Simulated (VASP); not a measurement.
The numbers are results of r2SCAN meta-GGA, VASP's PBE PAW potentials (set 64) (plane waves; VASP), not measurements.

The input files of a VASP run:

### POSCAR
```
Ge
1
    0.0000000000     2.5594435340     2.5594435340
    2.5594435340    -0.0000000000     2.5594435340
    2.5594435340     2.5594435340    -0.0000000000
Ge
2
Direct
  0.0000000000   0.0000000000   0.0000000000
  0.2500000000   0.2500000000   0.2500000000
```

**KPOINTS**
```
Regular mesh
0
Gamma
9 9 9
```

INCAR:
```
ALGO=Normal
EDIFF=1E-6
EDIFFG=-0.02
ENCUT=500
IBRION=2
ISIF=3
ISMEAR=0
LASPH=T
LCHARG=F
LMAXMIX=4
LMIXTAU=T
LREAL=F
LWAVE=F
METAGGA=R2SCAN
NELM=100
NSW=40
PREC=Accurate
PSTRESS=450
SIGMA=0.05
SYSTEM=Ge
```

POTCAR, in this order: Ge_d (PBE.64 set). Program: vasp_std.

Output

OUTCAR:
```
 ion  position               nearest neighbor table
   1  0.000  0.000  0.000-   2 2.22   2 2.22   2 2.22   2 2.22
   2  0.250  0.250  0.250-   1 2.22   1 2.22   1 2.22   1 2.22
  LATTYP: Found a face centered cubic cell.
 ALAT       =     5.1188870680
 Subroutine PRICEL returns:
 Original cell was already a primitive cell.
 Subroutine GETGRP returns: Found 48 space group operations
The static configuration has the point symmetry T_d .
 The point group associated with its full space group is O_h .
The dynamic configuration has the point symmetry T_d .
 Subroutine INISYM returns: Found 48 space group operations
 Subroutine IBZKPT returns following result:
 Found     35 irreducible k-points:

 Following reciprocal coordinates:
            Coordinates               Weight
  0.000000  0.000000  0.000000      1.000000
  0.111111  0.000000  0.000000      8.000000
  0.222222  0.000000  0.000000      8.000000
  0.333333  0.000000  0.000000      8.000000
  0.444444  0.000000  0.000000      8.000000
  0.111111  0.111111  0.000000      6.000000
  0.222222  0.111111  0.000000     24.000000
  0.333333  0.111111  0.000000     24.000000
  0.444444  0.111111  0.000000     24.000000
 -0.444444  0.111111  0.000000     24.000000
 -0.333333  0.111111  0.000000     24.000000
 -0.222222  0.111111  0.000000     24.000000
 -0.111111  0.111111  0.000000     12.000000
  0.222222  0.222222  0.000000      6.000000
  0.333333  0.222222  0.000000     24.000000
  0.444444  0.222222  0.000000     24.000000
 -0.444444  0.222222  0.000000     24.000000
 -0.333333  0.222222  0.000000     24.000000
 -0.222222  0.222222  0.000000     12.000000
  0.333333  0.333333  0.000000      6.000000
  0.444444  0.333333  0.000000     24.000000
 -0.444444  0.333333  0.000000     24.000000
 -0.333333  0.333333  0.000000     12.000000
  0.444444  0.444444  0.000000      6.000000
 -0.444444  0.444444  0.000000     12.000000
  0.333333  0.222222  0.111111     24.000000
  0.444444  0.222222  0.111111     48.000000
 -0.444444  0.222222  0.111111     48.000000
  0.444444  0.333333  0.111111     24.000000
 -0.444444  0.333333  0.111111     48.000000
 -0.333333  0.333333  0.111111     48.000000
 -0.222222  0.333333  0.111111     24.000000
 -0.444444  0.444444  0.111111     24.000000
 -0.333333  0.444444  0.111111     24.000000
 -0.333333  0.444444  0.222222     24.000000
   k-points           NKPTS =     35   k-points in BZ     NKDIM =     35   number of bands    NBANDS=     18
   number of dos      NEDOS =    301   number of ions     NIONS =      2
   total plane-waves  NPLWV =  21952
   dimension x,y,z NGX =    28 NGY =   28 NGZ =   28
   dimension x,y,z NGXF=    56 NGYF=   56 NGZF=   56
   ions per type =               2
   PREC   = accura    normal or accurate (medium, high low for compatibility)
   ISTART =      0    job   : 0-new  1-cont  2-samecut
   ICHARG =      2    charge: 1-file 2-atom 10-const
   ISPIN  =      1    spin polarized calculation?
   LNONCOLLINEAR =      F non collinear calculations
   LSORBIT =      F    spin-orbit coupling
   INIWAV =      1    electr: 0-lowe 1-rand  2-diag
   ENCUT  =  500.0 eV  36.75 Ry    6.06 a.u.   6.60  6.60  6.60*2*pi/ulx,y,z
   NELM   =    100;   NELMIN=  2; NELMDL= -5     # of ELM steps
   EDIFF  = 0.1E-05   stopping-criterion for ELM
   LREAL  =      F    real-space projection
   NLSPLINE    = F    spline interpolate recip. space projectors
   LMAXMIX     =    4 max onsite mixed and CHGCAR
   VOSKOWN=      0    Vosko Wilk Nusair interpolation
   EDIFFG = -.2E-01   stopping-criterion for IOM
   NSW    =     40    number of steps for IOM
   NBLOCK =      1;   KBLOCK =     40    inner block; outer block
...
```

OSZICAR:
```
       N       E                     dE             d eps       ncg     rms          rms(c)
DAV:   1     0.139164960404E+03    0.13916E+03   -0.15147E+04  1340   0.466E+03
DAV:   2    -0.103253684817E+02   -0.14949E+03   -0.14663E+03  1260   0.540E+02
DAV:   3    -0.285809329351E+02   -0.18256E+02   -0.18047E+02  1394   0.143E+02
DAV:   4    -0.290734037485E+02   -0.49247E+00   -0.49178E+00  1446   0.270E+01
DAV:   5    -0.290810031360E+02   -0.75994E-02   -0.75987E-02  1388   0.337E+00    0.494E+00
DAV:   6    -0.264286077487E+02    0.26524E+01   -0.26991E-01  1610   0.982E+00    0.283E+00
DAV:   7    -0.271583691263E+02   -0.72976E+00   -0.66462E-01  1612   0.131E+01    0.463E-01
DAV:   8    -0.264417661070E+02    0.71660E+00   -0.12383E-01  1592   0.663E+00    0.217E-01
DAV:   9    -0.263572074324E+02    0.84559E-01   -0.83398E-02  1272   0.321E+00    0.726E-02
DAV:  10    -0.264408108217E+02   -0.83603E-01   -0.65803E-02  1260   0.216E+00    0.468E-02
DAV:  11    -0.264403807110E+02    0.43011E-03   -0.28113E-03  1332   0.494E-01    0.601E-02
DAV:  12    -0.264412783788E+02   -0.89767E-03   -0.54229E-04  1388   0.313E-01    0.410E-02
DAV:  13    -0.264418552300E+02   -0.57685E-03   -0.29538E-04  1614   0.286E-01    0.117E-02
DAV:  14    -0.264417770567E+02    0.78173E-04   -0.17423E-04  1566   0.209E-01    0.839E-03
DAV:  15    -0.264418175456E+02   -0.40489E-04   -0.24383E-05  1284   0.617E-02    0.386E-03
DAV:  16    -0.264418164292E+02    0.11164E-05   -0.26397E-07   842   0.653E-03    0.165E-03
DAV:  17    -0.264418194997E+02   -0.30705E-05   -0.75130E-07   966   0.767E-03    0.132E-03
DAV:  18    -0.264418187765E+02    0.72320E-06   -0.80401E-08   642   0.309E-03
   1 F= -.17023604E+02 E0= -.17023604E+02  d E =-.170236E+02
```

OUTCAR:
```
------------------------ aborting loop because EDIFF is reached ----------------------------------------
  FORCE on cell =-STRESS in cart. coord.  units (eV):
  Direction    XX          YY          ZZ          XY          YZ          ZX
  --------------------------------------------------------------------------------------
  Total        9.4361783      9.4361783      9.4361783      0.0000000      0.0000000     -0.0000000
  in kB      450.8582957    450.8582957    450.8582957      0.0000000      0.0000000     -0.0000000
  external PRESSURE =       0.8582957 kB  Pullay stress =     450.0000000 kB
  volume of cell :       33.53
      direct lattice vectors                 reciprocal lattice vectors
     0.000000000  2.559443534  2.559443534    -0.195354964  0.195354964  0.195354964
     2.559443534  0.000000000  2.559443534     0.195354964 -0.195354964  0.195354964
     2.559443534  2.559443534  0.000000000     0.195354964  0.195354964 -0.195354964
 POSITION                                       TOTAL-FORCE (eV/Angst)
 -----------------------------------------------------------------------------------
      0.00000      0.00000      0.00000         0.000000      0.000000      0.000000
      1.27972      1.27972      1.27972        -0.000000     -0.000000     -0.000000
 -----------------------------------------------------------------------------------
    total drift:                                0.000000      0.000000      0.000000
  FREE ENERGIE OF THE ION-ELECTRON SYSTEM (eV)
  ---------------------------------------------------
  free  energy   TOTEN  =       -26.4418187765 eV

  energy  without entropy=      -26.4418177115  energy(sigma->0) =      -26.44181824
  enthalpy is  TOTEN    =       -17.0236041085 eV   P V=        9.4182146680

 reached required accuracy - stopping structural energy minimisation
```
(Selected blocks of OUTCAR.)

**OUTCAR**
```
 val. band max:        8.3076139584   @ k =   0.0000   0.0000   0.0000

 cond. band min:       8.5468841685   @ k =   0.4444   0.4444   0.0000


 Fermi energy:         8.4238652623

 k-point     1 :       0.0000    0.0000    0.0000
  band No.  band energies     occupation
      1     -17.9640      2.00000
      2     -17.9640      2.00000
      3     -17.9640      2.00000
      4     -17.8960      2.00000
      5     -17.8960      2.00000
      6     -17.4428      2.00000
      7     -17.4428      2.00000
      8     -17.4428      2.00000
      9     -17.3674      2.00000
     10     -17.3674      2.00000
     11      -7.8245      2.00000
     12       8.3075      1.99900
     13       8.3076      1.99899
     14       8.3076      1.99899
     15      11.0228      0.00000
     16      11.0228      0.00000
     17      11.0228      0.00000
     18      11.8633      0.00000

 k-point     2 :       0.1111    0.0000    0.0000
  band No.  band energies     occupation
      1     -17.9806      2.00000
      2     -17.9806      2.00000
      3     -17.9602      2.00000
      4     -17.8724      2.00000
      5     -17.8724      2.00000
      6     -17.4544      2.00000
      7     -17.4544      2.00000
      8     -17.4483      2.00000
      9     -17.3589      2.00000
     10     -17.3589      2.00000
     11      -7.6166      2.00000
     12       6.2448      2.00000
     13       7.8605      2.00000
     14       7.8606      2.00000
     15      11.0135      0.00000
     16      11.5890      0.00000
     17      11.5891      0.00000
     18      13.4950      0.00000

 k-point     3 :       0.2222    0.0000    0.0000
  band No.  band energies     occupation
      1     -18.0007      2.00000
      2     -18.0007      2.00000
      3     -17.9503      2.00000
      4     -17.8365      2.00000
      5     -17.8365      2.00000
      6     -17.4731      2.00000
      7     -17.4731      2.00000
      8     -17.4624      2.00000
      9     -17.3459      2.00000
...
```

The crystal is Ge held in the diamond structure. It was relaxed first under an external pressure of 45 GPa. Real germanium turns into denser, metallic phases well below this pressure, so the cell and its gap are those of a hypothetical compressed diamond phase.
